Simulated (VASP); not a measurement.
# CaF2 in VASP: single point with PBEsol

Aim: the single point of CaF2 with PBEsol.

All numbers are computed with VASP 6.6.1; they aren't measurements. Logs are shortened: lines on timing, memory, paths and dates and some standing lists are left out, and cuts for length are marked.

## 1. The cell of the first run

The cell holds a slab with vacuum, 18 atoms: a = 3.861 Å, b = 5.460 Å, c = 27.652 Å, α = 90.00°, β = 90.00°, γ = 90.00°.

## 2. Single point, PBEsol

The input, INCAR:

```
SYSTEM = CaF2
ALGO     = Normal         ! electronic algorithm
DIPOL    = 0.5 0.5 0.500
EDIFF    = 1E-7           ! SCF threshold, eV
EFIELD   = -0.05        
ENCUT    = 520            ! plane-wave cutoff, eV
GGA      = PS             ! functional
IDIPOL   = 3            
ISIF     = 2              ! what is computed and relaxed
ISMEAR   = 0              ! smearing method
LASPH    = .TRUE.         ! aspherical terms in the spheres
LCHARG   = .FALSE.        ! write CHGCAR
LDIPOL   = .TRUE.       
LREAL    = Auto         
LWAVE    = .FALSE.        ! write WAVECAR
NBANDS   = 87             ! bands
NELM     = 100            ! most SCF steps
PREC     = Accurate       ! precision mode
SIGMA    = 0.01           ! smearing width, eV
```

The input, KPOINTS:

```
k-points
0
G
  8 6 1
  0 0 0
```

The input, POSCAR:

```
CaF2
1.0
    3.8608030300      0.0000000000      0.0000000000
    0.0000000000      5.4600000000      0.0000000000
    0.0000000000      0.0000000000     27.6520075632
Ca F
6 12
Direct
    0.5000000000      0.5000000000      0.3342187632
    0.0000000000      0.0000000000      0.3932492129
    0.5000000000      0.5000000000      0.4673391390
    0.0000000000      0.0000000000      0.5326608650
    0.5000000000      0.5000000000      0.6067507901
    0.0000000000      0.0000000000      0.6657812387
    0.0000000000      0.7357901502      0.3277061760
    0.0000000000      0.2642098498      0.3277061760
    0.5000000000      0.2477688798      0.3976057817
    0.5000000000      0.7522311202      0.3976057817
    0.0000000000      0.7490186320      0.4650097090
    0.0000000000      0.2509813680      0.4650097090
    0.5000000000      0.2490186322      0.5349902889
    0.5000000000      0.7509813678      0.5349902889
    0.0000000000      0.7477688847      0.6023942173
    0.0000000000      0.2522311153      0.6023942173
    0.5000000000      0.2357901487      0.6722938227
    0.5000000000      0.7642098513      0.6722938227
```

Potentials or basis: VASP PAW PBE potentials, release 64 (Ca_sv, F).

On the command line:

```console
$ cat potpaw_PBE.64/Ca_sv/POTCAR potpaw_PBE.64/F/POTCAR > POTCAR
$ mpirun -np 1 vasp_std > vasp.out
```

OUTCAR:

```text
SYSTEM = CaF2
   EDIFF = 1E-7
   ENCUT = 520
   GGA = PS
   ISIF = 2
   ISMEAR = 0
   LASPH = .TRUE.
   LREAL = Auto
   NELM = 100
   PREC = Accurate

 ion  position               nearest neighbor table
   1  0.500  0.500  0.334-   9 2.23  10 2.23   7 2.33   8 2.33   7 2.33   8 2.33
   2  0.000  0.000  0.393-   7 2.32   8 2.32   9 2.36  10 2.36   9 2.36  10 2.36  11 2.41  12 2.41

   3  0.500  0.500  0.467-  13 2.32  14 2.32  11 2.36  12 2.36  11 2.36  12 2.36   9 2.37  10 2.37

   4  0.000  0.000  0.533-  11 2.32  12 2.32  13 2.36  14 2.36  13 2.36  14 2.36  15 2.37  16 2.37

   5  0.500  0.500  0.607-  17 2.32  18 2.32  15 2.36  16 2.36  15 2.36  16 2.36  13 2.41  14 2.41

   6  0.000  0.000  0.666-  15 2.23  16 2.23  17 2.33  18 2.33  17 2.33  18 2.33
   7  0.000  0.736  0.328-   2 2.32   1 2.33   1 2.33
   8  0.000  0.264  0.328-   2 2.32   1 2.33   1 2.33
   9  0.500  0.248  0.398-   1 2.23   2 2.36   2 2.36   3 2.37
  10  0.500  0.752  0.398-   1 2.23   2 2.36   2 2.36   3 2.37
  11  0.000  0.749  0.465-   4 2.32   3 2.36   3 2.36   2 2.41
  12  0.000  0.251  0.465-   4 2.32   3 2.36   3 2.36   2 2.41
  13  0.500  0.249  0.535-   3 2.32   4 2.36   4 2.36   5 2.41
  14  0.500  0.751  0.535-   3 2.32   4 2.36   4 2.36   5 2.41
  15  0.000  0.748  0.602-   6 2.23   5 2.36   5 2.36   4 2.37
  16  0.000  0.252  0.602-   6 2.23   5 2.36   5 2.36   4 2.37
  17  0.500  0.236  0.672-   5 2.32   6 2.33   6 2.33
  18  0.500  0.764  0.672-   5 2.32   6 2.33   6 2.33

  LATTYP: Found a simple orthorhombic cell.
 ALAT       =     3.8608030300
 B/A-ratio  =     1.4142135606
 C/A-ratio  =     7.1622425046

  Lattice vectors:

 A1 = (   3.8608030300,   0.0000000000,   0.0000000000)
 A2 = (   0.0000000000,   5.4600000000,   0.0000000000)
 A3 = (   0.0000000000,   0.0000000000,  27.6520075632)

Analysis of symmetry for initial positions (statically):
=====================================================================
 Subroutine PRICEL returns:
 Original cell was already a primitive cell.

 Routine SETGRP: Setting up the symmetry group for a
 simple orthorhombic supercell.

 Subroutine GETGRP returns: Found  8 space group operations
 (whereof  4 operations were pure point group operations)
 out of a pool of  8 trial point group operations.

The static configuration has the point symmetry C_2v.
 The point group associated with its full space group is D_2h.

Analysis of symmetry for dynamics (positions and initial velocities):
=====================================================================
 An external electric field (EFIELD) may reduce the allowed symmetry operations
 Subroutine PRICEL returns:
 Original cell was already a primitive cell.

 Routine SETGRP: Setting up the symmetry group for a
 simple orthorhombic supercell.

 Subroutine GETGRP returns: Found  4 space group operations
 (whereof  4 operations were pure point group operations)
 out of a pool of  8 trial point group operations.

The dynamic configuration has the point symmetry C_2v.

 Subroutine INISYM returns: Found  4 space group operations
 (whereof  4 operations are pure point group operations),
 and found     1 'primitive' translations

----------------------------------------------------------------------------------------

                                     Primitive cell

  volume of cell :     582.9039

  direct lattice vectors                    reciprocal lattice vectors
     3.860803030  0.000000000  0.000000000     0.259013473  0.000000000  0.000000000
     0.000000000  5.460000000  0.000000000     0.000000000  0.183150183  0.000000000
     0.000000000  0.000000000 27.652007563     0.000000000  0.000000000  0.036163740

  length of vectors
     3.860803030  5.460000000 27.652007563     0.259013473  0.183150183  0.036163740

  position of ions in fractional coordinates (direct lattice)
     0.500000000  0.500000000  0.334218763
     0.000000000  0.000000000  0.393249213
     0.500000000  0.500000000  0.467339139
     0.000000000  0.000000000  0.532660865
     0.500000000  0.500000000  0.606750790
     0.000000000  0.000000000  0.665781239
[... 10 lines left out ...]
     0.500000000  0.235790149  0.672293823
     0.500000000  0.764209851  0.672293823

  ion indices of the primitive-cell ions
   primitive index   ion index
                 1           1
                 2           2
                 3           3
                 4           4
                 5           5
                 6           6
[... 10 lines left out ...]
                17          17
                18          18

----------------------------------------------------------------------------------------

 KPOINTS: k-points

Automatic generation of k-mesh.
 Grid dimensions read from file:
 generate k-points for:    8    6    1

 Generating k-lattice:

  Cartesian coordinates                     Fractional coordinates (reciprocal lattice)
     0.032376684  0.000000000  0.000000000     0.125000000  0.000000000  0.000000000
     0.000000000  0.030525031  0.000000000     0.000000000  0.166666667  0.000000000
     0.000000000  0.000000000  0.036163740     0.000000000  0.000000000  1.000000000

  Length of vectors
     0.032376684  0.030525031  0.036163740

  Shift w.r.t. Gamma in fractional coordinates (k-lattice)
     0.000000000  0.000000000  0.000000000

 Subroutine IBZKPT returns following result:
 ===========================================

 Found     20 irreducible k-points:

 Following reciprocal coordinates:
            Coordinates               Weight
  0.000000  0.000000  0.000000      1.000000
  0.125000  0.000000  0.000000      2.000000
  0.250000  0.000000  0.000000      2.000000
  0.375000  0.000000  0.000000      2.000000
  0.500000  0.000000  0.000000      1.000000
  0.000000  0.166667  0.000000      2.000000
[... 12 lines left out ...]
  0.375000  0.500000  0.000000      2.000000
  0.500000  0.500000  0.000000      1.000000
   k-points           NKPTS =     20   k-points in BZ     NKDIM =     20   number of bands    NBANDS=     87
   number of dos      NEDOS =    301   number of ions     NIONS =     18
   total plane-waves  NPLWV = 264600
   dimension x,y,z NGX =    30 NGY =   42 NGZ =  210
   dimension x,y,z NGXF=    60 NGYF=   84 NGZF=  420
   ions per type =               6  12
   NGX,Y,Z   is equivalent  to a cutoff of  12.92, 12.79, 12.63 a.u.
   NGXF,Y,Z  is equivalent  to a cutoff of  25.84, 25.58, 25.25 a.u.
 SYSTEM =  CaF2
   PREC   = accura    normal or accurate (medium, high low for compatibility)
   ISTART =      0    job   : 0-new  1-cont  2-samecut
   ICHARG =      2    charge: 1-file 2-atom 10-const
   ISPIN  =      1    spin polarized calculation?
   LNONCOLLINEAR =      F non collinear calculations
   LSORBIT =      F    spin-orbit coupling
   LASPH  =      T    aspherical Exc in radial PAW
   ENCUT  =  520.0 eV  38.22 Ry    6.18 a.u.   7.18 10.15 51.41*2*pi/ulx,y,z
   NELM   =    100;   NELMIN=  2; NELMDL= -5     # of ELM steps
   EDIFF  = 0.1E-06   stopping-criterion for ELM
   LREAL  =      T    real-space projection
   EDIFFG = 0.1E-05   stopping-criterion for IOM
   NSW    =      0    number of steps for IOM
   IBRION =     -1    ionic relax: 0-MD 1-quasi-New 2-CG
   NFREE  =      0    steps in history (QN), initial steepest desc. (CG)
   ISIF   =      2    stress and relaxation
   ISYM   =      2    0-nonsym 1-usesym 2-fastsym
   POTIM  = 0.5000    time-step for ionic-motion
   TEBEG  =    0.0;   TEEND  =   0.0 temperature during run
   PSTRESS=    0.0 pullay stress
   NELECT =     144.0000    total number of electrons
   NUPDOWN=      -1.0000    fix difference up-down
   EMIN   =  10.00;   EMAX   =-10.00  energy-range for DOS
   EFERMI =   0.00;   METHOD = LEGACY
   ISMEAR =     0;   SIGMA  =   0.01  broadening in eV -4-tet -1-fermi 0-gaus
   EFERMI_NEDOS =   21; number of points for ismear=-14 and -15
   IALGO  =     38    algorithm
   IMIX   =      4    mixing-type and parameters
     AMIX     =   0.40;   BMIX     =  1.00
     AMIX_MAG =   1.60;   BMIX_MAG =  1.00
  volume/ion in A,a.u.               =      32.38       218.53
  Fermi-wavevector in a.u.,A,eV,Ry     =   1.027220  1.941164 14.356600  1.055180
  Thomas-Fermi vector in A             =   2.161153
   LORBIT       =      0    0 simple, 1 ext, 2 COOP (PROOUT), +10 PAW based schemes
   GGA     = PS    functional components
   LHFCALC =     F    Hartree Fock is set to
   AEXX    =    0.0000 exact exchange contribution
   IVDW    =     0    specifies the selected vdW correction
   LEPSILON=     F    determine dielectric tensor
   LRPA    =     F    only Hartree local field effects (RPA)
 non-spin polarized calculation
 Gauss-broadening in eV      SIGMA  =   0.01
  energy-cutoff  :      520.00
  volume of cell :      582.90
 maximum number of plane-waves:     15746
 NGX is ok and might be reduce to    30
   NGX = 15   NGY = 21   NGZ =103

 number of electron     144.0000069 magnetization

 dipolmoment           0.000000      0.000000     -0.039119 electrons x Angstroem

 Free energy of the ion-electron system (eV)
  ---------------------------------------------------
  ext. energy  EPLUGINS =         0.00000000
  ---------------------------------------------------
  free energy    TOTEN  =      -105.69532863 eV

  energy without entropy =     -105.69532863  energy(sigma->0) =     -105.69532863

 E-fermi :  -3.9651     XC(G=0):  -4.4876

 val. band max:       -4.0778960050   @ k =   0.0000   0.0000   0.0000
 cond. band min:       1.5315817995   @ k =   0.0000   0.0000   0.0000
 fundamental gap:      5.6094778045
 Fermi energy:        -3.9651248676

 k-point     1 :       0.0000    0.0000    0.0000
  band No.  band energies     occupation
      1     -40.9359      2.00000
      2     -40.7448      2.00000
      3     -40.5112      2.00000
      4     -40.4615      2.00000
      5     -40.4174      2.00000
      6     -40.3776      2.00000
[... 76 lines left out ...]
     83       4.1583      0.00000
     84       4.2784      0.00000

 k-point     2 :       0.1250    0.0000    0.0000
  band No.  band energies     occupation
      1     -40.9340      2.00000
      2     -40.7429      2.00000
      3     -40.5092      2.00000
      4     -40.4594      2.00000
      5     -40.4160      2.00000
      6     -40.3762      2.00000
[... 1555 lines left out ...]
     83       4.5867      0.00000
     84       4.6130      0.00000

 k-point    20 :       0.5000    0.5000    0.0000
  band No.  band energies     occupation
      1     -40.9228      2.00000
      2     -40.7316      2.00000
      3     -40.4975      2.00000
      4     -40.4469      2.00000
      5     -40.4082      2.00000
      6     -40.3685      2.00000
[... 76 lines left out ...]
     83       4.6025      0.00000
     84       4.6906      0.00000
 [bands above 84 left out]

------------------------ aborting loop because EDIFF is reached ----------------------------------------

 vacuum level on the upper side and lower side of the slab       (xc-potential included)         0.414        -0.614

  FORCE on cell =-STRESS in cart. coord.  units (eV):
  Direction    XX          YY          ZZ          XY          YZ          ZX
  --------------------------------------------------------------------------------------
  -------------------------------------------------------------------------------------
  Total       -5.7931293      0.1772296      0.3043351      0.0000000      0.0000000      0.0000000
  in kB      -15.9230715      0.4871355      0.8364995      0.0000000      0.0000000      0.0000000
  external PRESSURE =      -4.8664788 kB  Pullay stress =       0.0000000 kB

 VOLUME and BASIS-vectors are now :
 -----------------------------------------------------------------------------
  energy-cutoff  :      520.00
  volume of cell :      582.90
      direct lattice vectors                 reciprocal lattice vectors
     3.860803030  0.000000000  0.000000000     0.259013473  0.000000000  0.000000000
     0.000000000  5.460000000  0.000000000     0.000000000  0.183150183  0.000000000
     0.000000000  0.000000000 27.652007563     0.000000000  0.000000000  0.036163740

 POSITION                                       TOTAL-FORCE (eV/Angst)
 -----------------------------------------------------------------------------------
      1.93040      2.73000      9.24182         0.000000      0.000000     -0.024908
      0.00000      0.00000     10.87413         0.000000      0.000000      0.060374
      1.93040      2.73000     12.92287         0.000000      0.000000      0.042126
      0.00000      0.00000     14.72914         0.000000      0.000000      0.060398
      1.93040      2.73000     16.77788         0.000000      0.000000      0.040901
      0.00000      0.00000     18.41019         0.000000      0.000000      0.123967
[... 10 lines left out ...]
      1.93040      1.28741     18.59027         0.000000      0.008610      0.002137
      1.93040      4.17259     18.59027         0.000000     -0.008610      0.002137
 -----------------------------------------------------------------------------------
    total drift:                                0.000000      0.000000      0.000004

  FREE ENERGIE OF THE ION-ELECTRON SYSTEM (eV)
  ---------------------------------------------------
  free  energy   TOTEN  =      -105.6953286291 eV

  energy  without entropy=     -105.6953286291  energy(sigma->0) =     -105.69532863

 vacuum level on the upper side and lower side of the slab         3.014         1.992
```

Run time: 24 min. Hardware: 1 thread of AMD EPYC 9R45 (Zen 5), shared host; peak memory 0.91 GiB.

Results:

- Free energy: -105.6953 eV
- Largest force: 0.124 eV/Å
- Band gap on the k mesh: 5.61 eV

Forces on the atoms (eV/Å):
```
Ca   0.000  0.000 -0.025
Ca   0.000  0.000  0.060
Ca   0.000  0.000  0.042
Ca   0.000  0.000  0.060
Ca   0.000  0.000  0.041
Ca   0.000  0.000  0.124
F    0.000  0.002 -0.052
F    0.000 -0.002 -0.052
F    0.000 -0.012 -0.008
F    0.000  0.012 -0.008
F    0.000 -0.002 -0.036
F    0.000  0.002 -0.036
F    0.000 -0.001 -0.015
F    0.000  0.001 -0.015
F    0.000 -0.013 -0.043
F    0.000  0.013 -0.043
F    0.000  0.009  0.002
F    0.000 -0.009  0.002
```

Caveat: the PAW data sets were made with another functional, which shifts forces and pressure a little.
